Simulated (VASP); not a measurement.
Output of a VASP run:

OSZICAR:
```
       N       E                     dE             d eps       ncg     rms          rms(c)
DAV:   1     0.488525608254E+03    0.48853E+03   -0.21557E+04  3016   0.168E+03
DAV:   2     0.744691148978E+01   -0.48108E+03   -0.47157E+03  3028   0.489E+02
DAV:   3    -0.540153200026E+02   -0.61462E+02   -0.60143E+02  4526   0.168E+02
DAV:   4    -0.565111740138E+02   -0.24959E+01   -0.24718E+01  3732   0.337E+01
DAV:   5    -0.565793995906E+02   -0.68226E-01   -0.68165E-01  4084   0.585E+00    0.541E+01
DAV:   6    -0.496487204593E+02    0.69307E+01   -0.48268E+01  4539   0.635E+01    0.235E+01
DAV:   7    -0.489842406517E+02    0.66448E+00   -0.60410E+00  4585   0.296E+01    0.157E+01
DAV:   8    -0.488135836450E+02    0.17066E+00   -0.56455E-01  4783   0.877E+00    0.779E-01
DAV:   9    -0.488106525458E+02    0.29311E-02   -0.31777E-02  3604   0.130E+00    0.397E-01
DAV:  10    -0.488092806357E+02    0.13719E-02   -0.54070E-03  4347   0.908E-01    0.126E-01
DAV:  11    -0.488091841119E+02    0.96524E-04   -0.93792E-04  4000   0.247E-01    0.407E-02
DAV:  12    -0.488091688125E+02    0.15299E-04   -0.66295E-05  4577   0.981E-02    0.114E-02
DAV:  13    -0.488091689137E+02   -0.10119E-06   -0.69360E-06  3545   0.195E-02    0.336E-03
DAV:  14    -0.488091688860E+02    0.27737E-07   -0.22610E-07  2770   0.602E-03
   1 F= -.48809169E+02 E0= -.48809318E+02  d E =-.488092E+02
       N       E                     dE             d eps       ncg     rms          rms(c)
DAV:   1    -0.488091456455E+02    0.23268E-04   -0.12809E-02  3058   0.873E-01    0.632E-02
DAV:   2    -0.488091683005E+02   -0.22655E-04   -0.44326E-04  4060   0.189E-01    0.430E-02
DAV:   3    -0.488091593693E+02    0.89312E-05   -0.98090E-06  4011   0.305E-02    0.203E-02
DAV:   4    -0.488091577322E+02    0.16370E-05   -0.73128E-06  3974   0.227E-02    0.208E-03
DAV:   5    -0.488091577883E+02   -0.56061E-07   -0.12923E-06  3239   0.904E-03    0.120E-03
DAV:   6    -0.488091577723E+02    0.16036E-07   -0.36437E-08  1870   0.180E-03
   2 F= -.48809158E+02 E0= -.48809327E+02  d E =0.111137E-04
       N       E                     dE             d eps       ncg     rms          rms(c)
DAV:   1    -0.488091755519E+02   -0.17764E-04   -0.44380E-03  3044   0.514E-01    0.371E-02
DAV:   2    -0.488091833165E+02   -0.77646E-05   -0.15313E-04  4038   0.111E-01    0.253E-02
DAV:   3    -0.488091802274E+02    0.30891E-05   -0.33825E-06  4028   0.179E-02    0.120E-02
DAV:   4    -0.488091796513E+02    0.57618E-06   -0.25410E-06  3952   0.134E-02    0.122E-03
DAV:   5    -0.488091796706E+02   -0.19364E-07   -0.44902E-07  2821   0.534E-03
   3 F= -.48809180E+02 E0= -.48809337E+02  d E =-.107847E-04
```

### OUTCAR
```
------------------------ aborting loop because EDIFF is reached ----------------------------------------
  FORCE on cell =-STRESS in cart. coord.  units (eV):
  Direction    XX          YY          ZZ          XY          YZ          ZX
  --------------------------------------------------------------------------------------
  Total       -0.0338736     -0.0338736     -0.0240820      0.0000000      0.0000000      0.0000000
  in kB       -0.8697009     -0.8697009     -0.6183034      0.0000000      0.0000000      0.0000000
  external PRESSURE =      -0.7859017 kB  Pullay stress =       0.0000000 kB
  volume of cell :       62.40
      direct lattice vectors                 reciprocal lattice vectors
     4.452720776  0.000000000  0.000000000     0.224581789  0.000000000  0.000000000
    -0.000000000  4.452720776  0.000000000     0.000000000  0.224581789  0.000000000
     0.000000000  0.000000000  3.147393903     0.000000000  0.000000000  0.317723180
  FREE ENERGIE OF THE ION-ELECTRON SYSTEM (eV)
  ---------------------------------------------------
  free  energy   TOTEN  =       -48.8091796706 eV

  energy  without entropy=      -48.8096525733  energy(sigma->0) =      -48.80933730

 reached required accuracy - stopping structural energy minimisation
```
(Selected blocks of OUTCAR.)

**POSCAR**
```
IrO2
1
    4.4524610188     0.0000000000     0.0000000000
    0.0000000000     4.4524610188     0.0000000000
    0.0000000000     0.0000000000     3.1477611522
Ir O
2 4
Direct
  0.0000000000   0.0000000000   0.0000000000
  0.5000000000   0.5000000000   0.5000000000
  0.3089411370   0.3089411370   0.0000000000
  0.8089411370   0.1910588630   0.5000000000
  0.1910588630   0.8089411370   0.5000000000
  0.6910588630   0.6910588630   0.0000000000
```

### Question
Reconstruct the remaining input files.

### Answer
Several could match; the one computed here: the input of the run itself, LDA (Ceperley-Alder, Perdew-Zunger), plane waves, VASP's LDA PAW potentials (set 64).

**KPOINTS**
```
Automatic mesh
0
Gamma
7 7 10
0 0 0
```

### INCAR
```
! general
SYSTEM   =  IrO2
PREC     =  Accurate
ENCUT    =  520   ! plane-wave cut-off (eV)
LREAL    =  .FALSE.
LASPH    =  .TRUE.   ! aspherical one-centre terms

! electronic loop
EDIFF    =  1E-7   ! SCF stop (eV)
NELM     =  100   ! most electronic steps
ALGO     =  Normal   ! blocked Davidson
LMAXMIX  =  6

! smearing
ISMEAR   =  1
SIGMA    =  0.1

! ions
IBRION   =  2   ! conjugate gradients
NSW      =  30   ! most ionic steps
ISIF     =  4
EDIFFG   =  -0.01

! output
LWAVE    =  .FALSE.
LCHARG   =  .FALSE.
```

POTCAR, in this order: Ir O (LDA.64 set). Program: vasp_std.

The compound is IrO2 in the rutile structure. This run relaxes it. Symmetry was kept, so distortions that lower it aren't found.
